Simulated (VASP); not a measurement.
Calculation: PBEsol GGA, VASP's PBE PAW potentials (set 64) (plane waves; VASP).

VASP input:

File KPOINTS:
```
k-points along high-symmetry lines
15
Line-mode
Reciprocal
  0.000000   0.000000   0.000000 ! GAMMA
  0.000000   0.500000   0.000000 ! X

  0.000000   0.500000   0.000000 ! X
  0.500000   0.500000   0.000000 ! M

  0.500000   0.500000   0.000000 ! M
  0.000000   0.000000   0.000000 ! GAMMA

  0.000000   0.000000   0.000000 ! GAMMA
  0.500000   0.500000   0.500000 ! R

  0.500000   0.500000   0.500000 ! R
  0.000000   0.500000   0.000000 ! X

  0.500000   0.500000   0.500000 ! R
  0.500000   0.500000   0.000000 ! M
```

File POSCAR:
```
Lu
1
    3.1362637029     0.0000000000    -0.0000000000
    0.0000000000     3.1362637029     0.0000000000
    0.0000000000     0.0000000000     3.1362637029
Lu
1
Direct
  0.0000000000   0.0000000000   0.0000000000
```

### INCAR
```
ALGO=Normal   ! blocked Davidson
LREAL=.False.   ! projection in real space or not
SIGMA=0.05   ! width (eV)
EDIFF=1E-7   ! SCF stop (eV)
ENCUT=400   ! plane-wave cut-off (eV)
GGA=PS   ! PBEsol
LORBIT=11   ! lm-projected
ISMEAR=0   ! Gaussian
NELM=100   ! most electronic steps
LCHARG=.False.
ICHARG=11
PREC=Accurate
SYSTEM=Lu
LMAXMIX=6   ! l cut-off of mixed one-centre charges
LASPH=.True.   ! aspherical one-centre terms
LWAVE=.False.
```

POTCAR, in this order: Lu_3 (PBE.64 set). Program: vasp_std. Read from the step before: CHGCAR.

Output

**OSZICAR**
```
       N       E                     dE             d eps       ncg     rms          rms(c)
DAV:   1    -0.108832138727E+01   -0.10883E+01   -0.44749E+03  2160   0.967E+02
DAV:   2    -0.450080369772E+01   -0.34125E+01   -0.33016E+01  1592   0.470E+01
DAV:   3    -0.466303780985E+01   -0.16223E+00   -0.13586E+00  2536   0.937E+00
DAV:   4    -0.466406222091E+01   -0.10244E-02   -0.10091E-02  1696   0.808E-01
DAV:   5    -0.466408840701E+01   -0.26186E-04   -0.26185E-04  2624   0.182E-01
DAV:   6    -0.466408851779E+01   -0.11078E-06   -0.11091E-06  1696   0.829E-03
DAV:   7    -0.466408852108E+01   -0.32901E-08   -0.31104E-08  2576   0.197E-03
   1 F= -.46640885E+01 E0= -.46622258E+01  d E =-.372549E-02
```

File OUTCAR:
```
 val. band max:        2.0358321305   @ k =   0.0714   0.0714   0.0000

 cond. band min:       2.0484543362   @ k =   0.4286   0.5000   0.4286



 k-point     1 :       0.0000    0.0000    0.0000
  band No.  band energies     occupation
      1     -24.3927      2.00000
      2     -24.3927      2.00000
      3     -24.3927      2.00000
      4      -3.4094      2.00000
      5       1.9385      1.99555
      6       1.9385      1.99555
      7       8.8532      0.00000
      8       8.8532      0.00000

 k-point     2 :       0.0000    0.0357    0.0000
  band No.  band energies     occupation
      1     -24.4014      2.00000
      2     -24.3920      2.00000
      3     -24.3920      2.00000
      4      -3.3809      2.00000
      5       1.9475      1.99045
      6       1.9614      1.97211
      7       8.7832      0.00000
      8       8.7843      0.00000

 k-point     3 :       0.0000    0.0714    0.0000
  band No.  band energies     occupation
      1     -24.4270      2.00000
      2     -24.3898      2.00000
      3     -24.3898      2.00000
      4      -3.2964      2.00000
      5       1.9740      1.93449
      6       2.0283      1.24119
      7       8.5897      0.00000
      8       8.5926      0.00000

 k-point     4 :       0.0000    0.1071    0.0000
  band No.  band energies     occupation
      1     -24.4681      2.00000
      2     -24.3864      2.00000
      3     -24.3864      2.00000
      4      -3.1586      2.00000
      5       2.0173      1.46334
      6       2.1344      0.00706
      7       8.3101      0.00000
      8       8.3101      0.00000

 k-point     5 :       0.0000    0.1429    0.0000
  band No.  band energies     occupation
      1     -24.5222      2.00000
      2     -24.3818      2.00000
      3     -24.3818      2.00000
      4      -2.9718      2.00000
      5       2.0758      0.29888
      6       2.2708      0.00000
      7       7.9829      0.00000
      8       7.9831      0.00000
...
```

The density is held fixed in this step, so its total energy and stress have no physical meaning. The crystal is a metal: the two band edges printed are only the levels next to the Fermi level among the path's k-points, not a gap. That Fermi level and the occupations come from the path, not from a full mesh. Lu_3 keeps the 4f shell in the core, so the 4f bands are missing.

The structure was generated: Lu was put into the simple-cubic type (Pm-3m), which need not be its known phase. It was relaxed first, which changed the volume by -7 %.
